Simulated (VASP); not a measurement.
```yaml
crystal:
  lattice:
    - [4.22239, 0.00000, 0.00000]
    - [0.00000, 4.18856, 0.00000]
    - [0.00000, 0.00000, 4.30248]
  atoms:
    - { symbol: Cs, position: [0.00000, 0.00000, 0.00000] }
    - { symbol: Br, position: [0.51256, 0.50000, 0.50000] }
```

The base run (VASP): PBE GGA, plane waves, VASP's PBE PAW potentials (set 64). Settings: 400 eV cut-off, 6×6×6 Γ-centred mesh, Gaussian smearing of 0.050 eV, potentials Cs_sv Br.

One setting is varied; ΔE counts from the most expensive setting. The base run took about 20 core-seconds. Costs are core time on shared hosts, one run each; read them as rough ratios.

Pressures at a finite cut-off, here 400 eV, hold a Pulay part, which wasn't tested here.

| setting | cost over the base run | electronic steps | ΔE (meV/atom) | pressure (GPa) |
|---|---|---|---|---|
| KGAMMA = .FALSE., KSPACING = 0.8, KPOINTS file removed | about 1/7 | 12 | -68.2 | 1.07 |
| KGAMMA = .FALSE., KSPACING = 0.35, KPOINTS file removed | within a factor of 2 | 12 | 0.1 | 1.74 |
| base run | reference | 12 | 0.0 | 1.74 |
| KGAMMA = .TRUE., KSPACING = 0.25, KPOINTS file removed | within a factor of 2 | 12 | 0.0 | 1.74 |
| KGAMMA = .TRUE., KSPACING = 0.2, KPOINTS file removed | within a factor of 2 | 12 | 0.0 | 1.74 |
| KGAMMA = .FALSE., KSPACING = 0.16, KPOINTS file removed | within a factor of 2 | 12 | 0.0 | 1.74 |

Left out are runs that failed, have no time on record or changed the cell.

The compound is CsBr in the CsCl type structure. The cell was not relaxed at this level, it is distorted from the ideal structure.
